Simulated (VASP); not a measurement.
Computed with optB88-vdW, VASP's PBE PAW potentials (set 64) (plane waves; VASP 6.6.1).

The input files of a VASP run:

KPOINTS:
```
Automatic mesh
0
Gamma
11 11 11
0 0 0
```

File POSCAR:
```
Yb
1
   -0.0000000000     2.6549223207     2.6549223207
    2.6549223207    -0.0000000000     2.6549223207
    2.6549223207     2.6549223207    -0.0000000000
Yb
1
Direct
  1.0000000000   0.0000000000   0.0000000000
```

INCAR:
```
# general
SYSTEM    =  Yb
PREC      =  Accurate
ENCUT     =  520
LREAL     =  .FALSE.
LASPH     =  .TRUE.

# electronic loop
EDIFF     =  1E-6
NELM      =  100
ALGO      =  Normal
LMAXMIX   =  6

# smearing
ISMEAR    =  1
SIGMA     =  0.1

# functional
GGA       =  BO
LUSE_VDW  =  .TRUE.
AGGAC     =  0.0
PARAM1    =  0.1833333333
PARAM2    =  0.22

# ions
IBRION    =  2
NSW       =  60
ISIF      =  3
EDIFFG    =  -0.01

# output
LWAVE     =  .FALSE.
LCHARG    =  .FALSE.
```

POTCAR, in this order: Yb_2 (PBE.64 set). Program: vasp_std.

The run wrote:

OUTCAR:
```
 ion  position               nearest neighbor table
   1  0.000  0.000  0.000-
  LATTYP: Found a face centered cubic cell.
 ALAT       =     5.3098446414
 Subroutine PRICEL returns:
 Original cell was already a primitive cell.
 Subroutine GETGRP returns: Found 48 space group operations
The static configuration has the point symmetry O_h .
The dynamic configuration has the point symmetry O_h .
 Subroutine INISYM returns: Found 48 space group operations
 Subroutine IBZKPT returns following result:
 Found     56 irreducible k-points:

 Following reciprocal coordinates:
            Coordinates               Weight
  0.000000  0.000000  0.000000      1.000000
  0.090909  0.000000  0.000000      8.000000
  0.181818  0.000000  0.000000      8.000000
  0.272727  0.000000  0.000000      8.000000
  0.363636  0.000000  0.000000      8.000000
  0.454545  0.000000  0.000000      8.000000
  0.090909  0.090909  0.000000      6.000000
  0.181818  0.090909  0.000000     24.000000
  0.272727  0.090909  0.000000     24.000000
  0.363636  0.090909  0.000000     24.000000
  0.454545  0.090909  0.000000     24.000000
 -0.454545  0.090909  0.000000     24.000000
 -0.363636  0.090909  0.000000     24.000000
 -0.272727  0.090909  0.000000     24.000000
 -0.181818  0.090909  0.000000     24.000000
 -0.090909  0.090909  0.000000     12.000000
  0.181818  0.181818  0.000000      6.000000
  0.272727  0.181818  0.000000     24.000000
  0.363636  0.181818  0.000000     24.000000
  0.454545  0.181818  0.000000     24.000000
 -0.454545  0.181818  0.000000     24.000000
 -0.363636  0.181818  0.000000     24.000000
 -0.272727  0.181818  0.000000     24.000000
 -0.181818  0.181818  0.000000     12.000000
  0.272727  0.272727  0.000000      6.000000
  0.363636  0.272727  0.000000     24.000000
  0.454545  0.272727  0.000000     24.000000
 -0.454545  0.272727  0.000000     24.000000
 -0.363636  0.272727  0.000000     24.000000
 -0.272727  0.272727  0.000000     12.000000
  0.363636  0.363636  0.000000      6.000000
  0.454545  0.363636  0.000000     24.000000
 -0.454545  0.363636  0.000000     24.000000
 -0.363636  0.363636  0.000000     12.000000
  0.454545  0.454545  0.000000      6.000000
 -0.454545  0.454545  0.000000     12.000000
  0.272727  0.181818  0.090909     24.000000
  0.363636  0.181818  0.090909     48.000000
  0.454545  0.181818  0.090909     48.000000
 -0.454545  0.181818  0.090909     48.000000
   k-points           NKPTS =     56   k-points in BZ     NKDIM =     56   number of bands    NBANDS=      8
   number of dos      NEDOS =    301   number of ions     NIONS =      1
   total plane-waves  NPLWV =  21952
   dimension x,y,z NGX =    28 NGY =   28 NGZ =   28
   dimension x,y,z NGXF=    56 NGYF=   56 NGZF=   56
   ions per type =               1
   PREC   = accura    normal or accurate (medium, high low for compatibility)
   ISTART =      0    job   : 0-new  1-cont  2-samecut
   ICHARG =      2    charge: 1-file 2-atom 10-const
   ISPIN  =      1    spin polarized calculation?
   LNONCOLLINEAR =      F non collinear calculations
   LSORBIT =      F    spin-orbit coupling
   INIWAV =      1    electr: 0-lowe 1-rand  2-diag
   ENCUT  =  520.0 eV  38.22 Ry    6.18 a.u.   6.98  6.98  6.98*2*pi/ulx,y,z
   NELM   =    100;   NELMIN=  2; NELMDL= -5     # of ELM steps
   EDIFF  = 0.1E-05   stopping-criterion for ELM
   LREAL  =      F    real-space projection
   NLSPLINE    = F    spline interpolate recip. space projectors
   LMAXMIX     =    6 max onsite mixed and CHGCAR
   VOSKOWN=      0    Vosko Wilk Nusair interpolation
...
```

**OSZICAR**
```
       N       E                     dE             d eps       ncg     rms          rms(c)
DAV:   1     0.542365084964E+01    0.54237E+01   -0.44023E+03   920   0.871E+02
DAV:   2     0.108715330289E+01   -0.43365E+01   -0.42865E+01  1040   0.504E+01
DAV:   3     0.105506028754E+01   -0.32093E-01   -0.32030E-01  1400   0.493E+00
DAV:   4     0.105501250880E+01   -0.47779E-04   -0.47779E-04  1096   0.151E-01
DAV:   5     0.105501242981E+01   -0.78991E-07   -0.78999E-07  1400   0.564E-03    0.792E+00
DAV:   6     0.104389936594E+01   -0.11113E-01   -0.15867E-03  1064   0.269E-01    0.476E+00
DAV:   7     0.103719059070E+01   -0.67088E-02   -0.40854E-03  1040   0.452E-01    0.608E-02
DAV:   8     0.103702715307E+01   -0.16344E-03   -0.17995E-04   976   0.859E-02    0.159E-02
DAV:   9     0.103700931667E+01   -0.17836E-04   -0.25990E-05   968   0.304E-02    0.393E-03
DAV:  10     0.103700950830E+01    0.19163E-06   -0.24216E-06  1064   0.123E-02
   1 F= 0.10370095E+01 E0= 0.10366561E+01  d E =0.103701E+01
```

### OUTCAR
```
------------------------ aborting loop because EDIFF is reached ----------------------------------------
  FORCE on cell =-STRESS in cart. coord.  units (eV):
  Direction    XX          YY          ZZ          XY          YZ          ZX
  --------------------------------------------------------------------------------------
  Total       -0.0079652     -0.0079652     -0.0079652     -0.0000000      0.0000000      0.0000000
  in kB       -0.3409729     -0.3409729     -0.3409729     -0.0000000      0.0000000      0.0000000
  external PRESSURE =      -0.3409729 kB  Pullay stress =       0.0000000 kB
  volume of cell :       37.43
      direct lattice vectors                 reciprocal lattice vectors
     0.000000000  2.654922321  2.654922321    -0.188329427  0.188329427  0.188329427
     2.654922321  0.000000000  2.654922321     0.188329427 -0.188329427  0.188329427
     2.654922321  2.654922321  0.000000000     0.188329427  0.188329427 -0.188329427
 POSITION                                       TOTAL-FORCE (eV/Angst)
 -----------------------------------------------------------------------------------
      0.00000      0.00000      0.00000         0.000000     -0.000000     -0.000000
 -----------------------------------------------------------------------------------
    total drift:                               -0.000000     -0.000000     -0.000000
  FREE ENERGIE OF THE ION-ELECTRON SYSTEM (eV)
  ---------------------------------------------------
  free  energy   TOTEN  =         1.0370095083 eV

  energy  without entropy=        1.0359493426  energy(sigma->0) =        1.03665612

 reached required accuracy - stopping structural energy minimisation
```
(Selected blocks of OUTCAR.)

**OUTCAR**
```
 val. band max:        1.5335959830   @ k =  -0.2727   0.4545   0.1818

 cond. band min:       1.7008774383   @ k =  -0.3636   0.2727   0.0909


 Fermi energy:         1.6323082156

 k-point     1 :       0.0000    0.0000    0.0000
  band No.  band energies     occupation
      1     -21.5047      2.00000
      2     -21.5047      2.00000
      3     -21.5047      2.00000
      4      -3.4923      2.00000
      5       4.5774      0.00000
      6       4.5774      0.00000
      7       4.5774      0.00000
      8       6.6688      0.00000

 k-point     2 :       0.0909    0.0000    0.0000
  band No.  band energies     occupation
      1     -21.5319      2.00000
      2     -21.5083      2.00000
      3     -21.5083      2.00000
      4      -3.3043      2.00000
      5       4.2997      0.00000
      6       4.6657      0.00000
      7       4.6657      0.00000
      8       6.5422      0.00000

 k-point     3 :       0.1818    0.0000    0.0000
  band No.  band energies     occupation
      1     -21.6038      2.00000
      2     -21.5178      2.00000
      3     -21.5178      2.00000
      4      -2.7652      2.00000
      5       3.6804      0.00000
      6       4.8136      0.00000
      7       4.8136      0.00000
      8       6.4025      0.00000

 k-point     4 :       0.2727    0.0000    0.0000
  band No.  band energies     occupation
      1     -21.6961      2.00000
      2     -21.5303      2.00000
      3     -21.5303      2.00000
      4      -1.9544      2.00000
      5       3.0108     -0.00000
      6       4.7400      0.00000
      7       4.7400      0.00000
      8       6.7116      0.00000

 k-point     5 :       0.3636    0.0000    0.0000
  band No.  band energies     occupation
      1     -21.7791      2.00000
      2     -21.5418      2.00000
      3     -21.5418      2.00000
      4      -1.0284      2.00000
      5       2.4225     -0.00000
      6       4.5137      0.00000
      7       4.5137      0.00000
...
```

The 4f electrons, a full and non-magnetic shell in divalent Yb, are frozen in the core of the potential, so the 4f levels are missing from the bands. The band edges printed are those on the 11 × 11 × 11 mesh, without spin–orbit coupling. Between its points the bands can come closer or overlap, so the gap between these edges is no sign of a semiconductor: real fcc Yb is a metal.

The compound is Yb in the fcc structure. It was relaxed first, which changed the volume by -9 %. The start is the result of an earlier pass.
